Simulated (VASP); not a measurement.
# Be2Ag (P1) in VASP: further runs

Aim: see how the results for Be2Ag move with the level of theory and the settings. Levels: r2SCAN, PBEsol. Tasks: single point.

All numbers are computed with VASP 6.6.1; they aren't measurements. Logs are shortened: lines on timing, memory, paths and dates and some standing lists are left out, and cuts for length are marked.

### 1 The cell of the first run

The typed cell holds 6 atoms: a = 4.610 Å, b = 4.533 Å, c = 4.573 Å, α = 60.48°, β = 60.45°, γ = 57.93°.

### 2 Single point, r2SCAN

Input file POSCAR:

```
Be2Ag
1.0
    0.0194278000      3.2055622200      3.3133237600
    3.1357922900      0.0600235800      3.2727290000
    3.2186570800      3.2478322500     -0.0228422200
Ag Be
2 4
Direct
    0.0612100000      0.9288780000      0.0208010000
    0.2286600000      0.2266070000      0.2757230000
    0.6005300000      0.6809990000      0.5897870000
    0.1650860000      0.5964890000      0.6154300000
    0.6819890000      0.5911550000      0.0848810000
    0.5876870000      0.1739590000      0.5278290000
```

Input file INCAR.step1:

```
PREC = Accurate
ENCUT = 520
ISMEAR = -1
SIGMA = 0.0274
LREAL = False
LASPH = True
NELM = 100
NBANDS = 24
GGA = PE
ALGO = Normal
EDIFF = 1E-4
LWAVE = True
LCHARG = False
```

Input file INCAR.step2:

```
PREC = Accurate
ENCUT = 520
EDIFF = 1E-6
ISMEAR = -1
SIGMA = 0.0274
LREAL = False
LASPH = True
NELM = 100
ALGO = Normal
ISIF = 2
LWAVE = False
LCHARG = False
METAGGA = R2SCAN
LMIXTAU = True
NBANDS = 24
ISTART = 1
```

Input file KPOINTS:

```
Automatic mesh
0
Gamma
  5 5 5
```

Potentials or basis: VASP PAW PBE potentials, release 64 (Ag, Be).

Run with:

```sh
cat potpaw_PBE.64/Ag/POTCAR potpaw_PBE.64/Be/POTCAR > POTCAR
cp INCAR.step1 INCAR
mpirun -np 1 vasp_std > vasp.out
cp INCAR.step2 INCAR
mpirun -np 1 vasp_std > vasp.out
```

OUTCAR:

```text
PREC = Accurate
   ENCUT = 520
   EDIFF = 1E-6
   ISMEAR = -1
   LREAL = False
   LASPH = True
   NELM = 100
   ISIF = 2
   METAGGA = R2SCAN
   ISTART = 1

 ion  position               nearest neighbor table
   1  0.061  0.929  0.021-   3 2.39   6 2.52   5 2.52   4 2.52   2 2.59   3 2.60   5 2.63   4 2.65
                             6 2.68   2 2.71   5 2.72   4 2.82   2 2.83   2 3.09
   2  0.229  0.227  0.276-   6 2.31   3 2.35   5 2.48   1 2.59   4 2.59   4 2.63   3 2.68   6 2.69
                             1 2.71   4 2.72   5 2.78   1 2.83   5 2.88   1 3.09
   3  0.601  0.681  0.590-   6 2.08   4 2.18   5 2.28   2 2.35   5 2.35   1 2.39   1 2.60   2 2.68

   4  0.165  0.596  0.615-   6 1.91   3 2.18   5 2.20   1 2.52   2 2.59   2 2.63   1 2.65   2 2.72
                             1 2.82
   5  0.682  0.591  0.085-   6 2.02   4 2.20   3 2.28   3 2.35   2 2.48   1 2.52   1 2.63   1 2.72
                             2 2.78   2 2.88
   6  0.588  0.174  0.528-   4 1.91   5 2.02   3 2.08   2 2.31   1 2.52   1 2.68   2 2.69

  Warning from LATTYP: Got some problem with cell dimensions!
  Tried to take original basis but could not verify dimensions!
  LATTYP: Found a triclinic cell.
 ALAT       =     4.6102191840
 B/A-ratio  =     0.9604897571
 C/A-ratio  =     0.9918404886
 COS(alpha) =     0.0091242499
 COS(beta)  =     0.4932462990
 COS(gamma) =     0.4975505769

  Lattice vectors:

 A1 = (  -0.0194278000,  -3.2055622200,  -3.3133237600)
 A2 = (   3.1163644900,  -3.1455386400,  -0.0405947600)
 A3 = (  -3.2186570800,  -3.2478322500,   0.0228422200)

Analysis of symmetry for initial positions (statically):
=====================================================================
 Subroutine PRICEL returns:
 Original cell was already a primitive cell.

 Routine SETGRP: Setting up the symmetry group for a
 triclinic supercell.

 Subroutine GETGRP returns: Found  1 space group operations
 (whereof  1 operations were pure point group operations)
 out of a pool of  2 trial point group operations.

The static configuration has the point symmetry C_1 .

Analysis of symmetry for dynamics (positions and initial velocities):
=====================================================================
 Subroutine PRICEL returns:
 Original cell was already a primitive cell.

 Routine SETGRP: Setting up the symmetry group for a
 triclinic supercell.

 Subroutine GETGRP returns: Found  1 space group operations
 (whereof  1 operations were pure point group operations)
 out of a pool of  2 trial point group operations.

The dynamic configuration has the point symmetry C_1 .

 Subroutine INISYM returns: Found  1 space group operations
 (whereof  1 operations are pure point group operations),
 and found     1 'primitive' translations

----------------------------------------------------------------------------------------

                                     Primitive cell

  volume of cell :      66.8943

  direct lattice vectors                    reciprocal lattice vectors
     0.019427800  3.205562220  3.313323760    -0.158917009  0.158539921  0.149359937
     3.135792290  0.060023580  3.272729000     0.161962051 -0.159429024  0.153294132
     3.218657080  3.247832250 -0.022842220     0.153855488  0.154367554 -0.150249088

  length of vectors
     4.610219184  4.532940682  4.572602048     0.269625505  0.274132104  0.264718041

  position of ions in fractional coordinates (direct lattice)
     0.061210000  0.928878000  0.020801000
     0.228660000  0.226607000  0.275723000
     0.600530000  0.680999000  0.589787000
     0.165086000  0.596489000  0.615430000
     0.681989000  0.591155000  0.084881000
     0.587687000  0.173959000  0.527829000

  ion indices of the primitive-cell ions
   primitive index   ion index
                 1           1
                 2           2
                 3           3
                 4           4
                 5           5
                 6           6

----------------------------------------------------------------------------------------

 KPOINTS: Automatic mesh

Automatic generation of k-mesh.
 Grid dimensions read from file:
 generate k-points for:    5    5    5

 Generating k-lattice:

  Cartesian coordinates                     Fractional coordinates (reciprocal lattice)
    -0.031783402  0.031707984  0.029871987     0.200000000 -0.000000000 -0.000000000
     0.032392410 -0.031885805  0.030658826     0.000000000  0.200000000 -0.000000000
     0.030771098  0.030873511 -0.030049818     0.000000000 -0.000000000  0.200000000

  Length of vectors
     0.053925101  0.054826421  0.052943608

  Shift w.r.t. Gamma in fractional coordinates (k-lattice)
     0.000000000  0.000000000  0.000000000

 Subroutine IBZKPT returns following result:
 ===========================================

 Found     63 irreducible k-points:

 Following reciprocal coordinates:
            Coordinates               Weight
  0.000000  0.000000  0.000000      1.000000
  0.200000 -0.000000 -0.000000      2.000000
  0.400000  0.000000 -0.000000      2.000000
  0.000000  0.200000  0.000000      2.000000
  0.200000  0.200000  0.000000      2.000000
  0.400000  0.200000  0.000000      2.000000
[... 16 lines left out ...]
 -0.200000  0.200000  0.200000      2.000000
  0.000000  0.400000  0.200000      2.000000
 [... further k-points ...]
   k-points           NKPTS =     63   k-points in BZ     NKDIM =     63   number of bands    NBANDS=     24
   number of dos      NEDOS =    301   number of ions     NIONS =      6
   total plane-waves  NPLWV =  46656
   dimension x,y,z NGX =    36 NGY =   36 NGZ =   36
   dimension x,y,z NGXF=    72 NGYF=   72 NGZF=   72
   ions per type =               2   4
   NGX,Y,Z   is equivalent  to a cutoff of  12.98, 13.20, 13.09 a.u.
   NGXF,Y,Z  is equivalent  to a cutoff of  25.96, 26.41, 26.18 a.u.
 SYSTEM =  unknown system
   PREC   = accura    normal or accurate (medium, high low for compatibility)
   ISTART =      1    job   : 0-new  1-cont  2-samecut
   ICHARG =      0    charge: 1-file 2-atom 10-const
   ISPIN  =      1    spin polarized calculation?
   LNONCOLLINEAR =      F non collinear calculations
   LSORBIT =      F    spin-orbit coupling
   LASPH  =      T    aspherical Exc in radial PAW
   ENCUT  =  520.0 eV  38.22 Ry    6.18 a.u.   8.57  8.43  8.50*2*pi/ulx,y,z
   NELM   =    100;   NELMIN=  2; NELMDL=  0     # of ELM steps
   EDIFF  = 0.1E-05   stopping-criterion for ELM
   LREAL  =      F    real-space projection
   EDIFFG = 0.1E-04   stopping-criterion for IOM
   NSW    =      0    number of steps for IOM
   IBRION =     -1    ionic relax: 0-MD 1-quasi-New 2-CG
   NFREE  =      0    steps in history (QN), initial steepest desc. (CG)
   ISIF   =      2    stress and relaxation
   ISYM   =      2    0-nonsym 1-usesym 2-fastsym
   POTIM  = 0.5000    time-step for ionic-motion
   TEBEG  =    0.0;   TEEND  =   0.0 temperature during run
   PSTRESS=    0.0 pullay stress
   NELECT =      30.0000    total number of electrons
   NUPDOWN=      -1.0000    fix difference up-down
   EMIN   =  10.00;   EMAX   =-10.00  energy-range for DOS
   EFERMI =   0.00;   METHOD = LEGACY
   ISMEAR =    -1;   SIGMA  =   0.03  broadening in eV -4-tet -1-fermi 0-gaus
   EFERMI_NEDOS =   21; number of points for ismear=-14 and -15
   IALGO  =     38    algorithm
   IMIX   =      4    mixing-type and parameters
     AMIX     =   0.40;   BMIX     =  1.00
     AMIX_MAG =   1.60;   BMIX_MAG =  1.00
  volume/ion in A,a.u.               =      11.15        75.24
  Fermi-wavevector in a.u.,A,eV,Ry     =   1.253099  2.368014 21.364656  1.570258
  Thomas-Fermi vector in A             =   2.386968
   LORBIT       =      0    0 simple, 1 ext, 2 COOP (PROOUT), +10 PAW based schemes
   METAGGA = R2SCAN    functional components
   LHFCALC =     F    Hartree Fock is set to
   AEXX    =    0.0000 exact exchange contribution
   IVDW    =     0    specifies the selected vdW correction
   LEPSILON=     F    determine dielectric tensor
   LRPA    =     F    only Hartree local field effects (RPA)
 non-spin polarized calculation
  energy-cutoff  :      520.00
  volume of cell :       66.89
 maximum number of plane-waves:      1819
 NGX is ok and might be reduce to    36
   NGX = 17   NGY = 17   NGZ = 17

 number of electron      30.0000002 magnetization

 Free energy of the ion-electron system (eV)
  ---------------------------------------------------
  ext. energy  EPLUGINS =         0.00000000
  ---------------------------------------------------
  free energy    TOTEN  =       -58.50294861 eV

  energy without entropy =      -58.50004357  energy(sigma->0) =      -58.50149609

 E-fermi :   7.8459     XC(G=0): -12.2392

 val. band max:        7.8442482599   @ k =  -0.2000   0.4000   0.4000
 cond. band min:       7.8630802675   @ k =   0.2000   0.2000   0.2000
 fundamental gap:      0.0188320076
 Fermi energy:         7.8458598695

 k-point     1 :       0.0000    0.0000    0.0000
  band No.  band energies     occupation
      1      -2.6713      2.00000
      2       0.7015      2.00000
      3       0.7774      2.00000
      4       1.0631      2.00000
      5       1.2217      2.00000
      6       1.2858      2.00000
[... 16 lines left out ...]
     23      13.8424      0.00000
     24      14.4376      0.00000

 k-point     2 :       0.2000   -0.0000   -0.0000
  band No.  band energies     occupation
      1      -2.2622      2.00000
      2       0.6473      2.00000
      3       0.8199      2.00000
      4       1.0070      2.00000
      5       1.2684      2.00000
      6       1.3574      2.00000
[... 16 lines left out ...]
     23      15.5228      0.00000
     24      16.5075      0.00000
[... 565 lines left out ...]
     23      16.5223      0.00000
     24      17.6455      0.00000

 k-point    24 :       0.0000    0.4000    0.2000
  band No.  band energies     occupation
      1      -1.1955      2.00000
      2       0.1179      2.00000
      3       0.7031      2.00000
      4       1.0152      2.00000
      5       1.2063      2.00000
      6       1.5217      2.00000
[... 16 lines left out ...]
     23      16.5686      0.00000
     24      17.3712      0.00000

 [... further k-points ...]

------------------------ aborting loop because EDIFF is reached ----------------------------------------

  FORCE on cell =-STRESS in cart. coord.  units (eV):
  Direction    XX          YY          ZZ          XY          YZ          ZX
  --------------------------------------------------------------------------------------
  -------------------------------------------------------------------------------------
  Total        3.0579253      3.3014216      0.2829865     -2.0328704     -1.2221471      1.7569735
  in kB       73.2399751     79.0719231      6.7777721    -48.6890161    -29.2714883     42.0810447
  external PRESSURE =      53.0298901 kB  Pullay stress =       0.0000000 kB

 VOLUME and BASIS-vectors are now :
 -----------------------------------------------------------------------------
  energy-cutoff  :      520.00
  volume of cell :       66.89
      direct lattice vectors                 reciprocal lattice vectors
     0.019427800  3.205562220  3.313323760    -0.158917009  0.158539921  0.149359937
     3.135792290  0.060023580  3.272729000     0.161962051 -0.159429024  0.153294132
     3.218657080  3.247832250 -0.022842220     0.153855488  0.154367554 -0.150249088

 POSITION                                       TOTAL-FORCE (eV/Angst)
 -----------------------------------------------------------------------------------
      2.98091      0.31953      3.24230         0.709146     -1.451647      0.471235
      1.60249      1.64209      1.49295        -0.570448     -0.227800      0.030300
      4.04546      3.88144      4.20500        -1.415888      0.764850     -0.399765
      3.85453      2.56381      2.48507         1.344299     -1.455147     -0.195766
      2.14019      2.49732      4.19240         0.737729     -0.568462      0.326665
      2.25582      3.60861      2.50446        -0.804838      2.938206     -0.232669
 -----------------------------------------------------------------------------------
    total drift:                                0.000304      0.001615     -0.000314

  FREE ENERGIE OF THE ION-ELECTRON SYSTEM (eV)
  ---------------------------------------------------
  free  energy   TOTEN  =       -58.5029486121 eV

  energy  without entropy=      -58.5000435684  energy(sigma->0) =      -58.50149609
```

Run time: 2.5 min. Hardware: 1 thread of Intel Xeon 6975P-C (Granite Rapids), shared host; peak memory 0.27 GiB.

What came out:

```yaml
Free_energy: -58.5029 eV
Pressure: 5.3 GPa
Largest_force: 3.055 eV/Å
Band_gap_on_the_k_mesh: zero (bands 15 and 16 overlap by 2.07 eV)
```

Forces in eV/Å, atoms in the order of the input:
```
Ag   0.709 -1.452  0.471
Ag  -0.570 -0.228  0.030
Be  -1.416  0.765 -0.400
Be   1.344 -1.455 -0.196
Be   0.738 -0.568  0.327
Be  -0.805  2.938 -0.233
```

Stress tensor (GPa, compression positive):
```
 7.32 -4.87  4.21
-4.87  7.91 -2.93
 4.21 -2.93  0.68
```

Caveat: the cell stands under pressure; the PAW data sets were made with another functional, which shifts forces and pressure a little.

### 3 Single point, PBEsol, collinear spin, zero start

Input file INCAR:

```
SYSTEM = Be2Ag
ALGO = Normal
EDIFF = 1E-7
ENCUT = 520
GGA = PS
ISIF = 2
ISMEAR = -1
ISPIN = 2
LASPH = .True.
LCHARG = .False.
LMAXMIX = 4
LORBIT = 11
LREAL = .False.
LWAVE = .False.
MAGMOM = 0 0 0 0 0 0
NBANDS = 28
NELM = 150
PREC = Accurate
SIGMA = 0.0274
```

Input file KPOINTS:

```
k-points
0
Gamma
  5 5 5
  0 0 0
```

POSCAR is that of step 2.

Potentials or basis: VASP PAW PBE potentials, release 64 (Ag, Be).

Run with:

```sh
cat potpaw_PBE.64/Ag/POTCAR potpaw_PBE.64/Be/POTCAR > POTCAR
mpirun -np 1 vasp_std > vasp.out
```

Run time: 2 min. Hardware: 1 thread of Intel Xeon 6975P-C (Granite Rapids), shared host; peak memory 0.35 GiB.

The run converged. Its results:

| Property | Result |
| --- | --- |
| Free energy | -21.3928 eV |
| Pressure | 2.5 GPa |
| Largest force | 2.956 eV/Å |
| Band gap on the k mesh | zero (filled and empty bands overlap) |
| Net moment | 0.00 μB per cell |
| Valence electrons inside the program's atomic spheres | Ag 10.05, 10.08; Be 1.05, 1.06, 1.02, 1.13 |

Forces in eV/Å, atoms in the order of the input:
```
Ag   0.678 -1.367  0.453
Ag  -0.533 -0.217  0.015
Be  -1.362  0.730 -0.388
Be   1.307 -1.431 -0.176
Be   0.716 -0.551  0.325
Be  -0.805  2.835 -0.231
```

Stress tensor (GPa, compression positive):
```
 4.40 -4.71  3.94
-4.71  4.92 -2.77
 3.94 -2.77 -1.77
```

Levels at points of the mesh, in eV from the Fermi level:
Spin up:
| k point | band 13 | band 14 | band 15 | band 16 | band 17 | band 18 |
| --- | --- | --- | --- | --- | --- | --- |
| (0.00, 0.00, 0.00) | -0.31 | 0.01 | 0.76 | 2.09 | 2.51 | 2.75 |
Spin down:
| k point | band 12 | band 13 | band 14 | band 15 | band 16 | band 17 | band 18 | band 19 |
| --- | --- | --- | --- | --- | --- | --- | --- | --- |
| (0.00, 0.00, 0.00) | -3.03 | -0.31 | 0.01 | 0.76 | 2.09 | 2.51 | 2.75 | 3.24 |

Caveat: the PAW data sets were made with another functional, which shifts forces and pressure a little.

### 4 Single point, r2SCAN

POSCAR is that of step 3.

Input file INCAR.step1:

```
SYSTEM = Be2Ag
ALGO     = Normal         ! electronic algorithm
EDIFF    = 1E-4           ! SCF threshold, eV
ENCUT    = 520            ! plane-wave cutoff, eV
GGA      = PE             ! functional
ISMEAR   = -1             ! smearing method
LASPH    = .TRUE.         ! aspherical terms in the spheres
LCHARG   = .FALSE.        ! write CHGCAR
LREAL    = .FALSE.        ! projectors in reciprocal space
LWAVE    = .TRUE.         ! write WAVECAR
NBANDS   = 24             ! bands
NELM     = 100            ! most SCF steps
PREC     = Accurate       ! precision mode
SIGMA    = 0.0274         ! smearing width, eV
```

Input file INCAR.step2:

```
SYSTEM = Be2Ag
ALGO     = Normal         ! electronic algorithm
EDIFF    = 1E-6           ! SCF threshold, eV
ENCUT    = 520            ! plane-wave cutoff, eV
ISIF     = 2              ! what is computed and relaxed
ISMEAR   = -1             ! smearing method
ISTART   = 1            
LASPH    = .TRUE.         ! aspherical terms in the spheres
LCHARG   = .FALSE.        ! write CHGCAR
LMIXTAU  = .TRUE.       
LREAL    = .FALSE.        ! projectors in reciprocal space
LWAVE    = .FALSE.        ! write WAVECAR
METAGGA  = R2SCAN         ! meta-GGA
NBANDS   = 24             ! bands
NELM     = 100            ! most SCF steps
PREC     = Accurate       ! precision mode
SIGMA    = 0.0274         ! smearing width, eV
```

Input file KPOINTS:

```
k-points
0
G
  5 5 5
  0 0 0
```

Run with:

```sh
cat potpaw_PBE.64/Ag/POTCAR potpaw_PBE.64/Be/POTCAR > POTCAR
cp INCAR.step1 INCAR
mpirun -np 1 vasp_std > vasp.out
cp INCAR.step2 INCAR
mpirun -np 1 vasp_std > vasp.out
```

Wall time 2.3 min (1 thread of Intel Xeon 6975P-C (Granite Rapids), shared host); peak memory 0.27 GiB.

It converged, with:

| Item | Value |
| --- | --- |
| Free energy | -58.5029 eV |
| Pressure | 5.3 GPa |
| Largest force | 3.055 eV/Å |
| Band gap on the k mesh | zero (bands 15 and 16 overlap by 2.07 eV) |

Forces in eV/Å, atoms in the order of the input:
```
Ag   0.709 -1.452  0.471
Ag  -0.570 -0.228  0.030
Be  -1.416  0.765 -0.400
Be   1.344 -1.455 -0.196
Be   0.738 -0.568  0.327
Be  -0.805  2.938 -0.233
```

Stress tensor (GPa, compression positive):
```
 7.32 -4.87  4.21
-4.87  7.91 -2.93
 4.21 -2.93  0.68
```

Levels at points of the mesh, in eV from the Fermi level:
```csv
k point,band 11,band 12,band 13,band 14,band 15,band 16,band 17,band 18,band 19,band 20
"(0.00, 0.00, 0.00)",-4.82,-3.22,-0.36,-0.01,0.78,2.26,2.63,2.88,3.43,4.06
```

Caveat: the cell stands under pressure; the PAW data sets were made with another functional, which shifts forces and pressure a little.
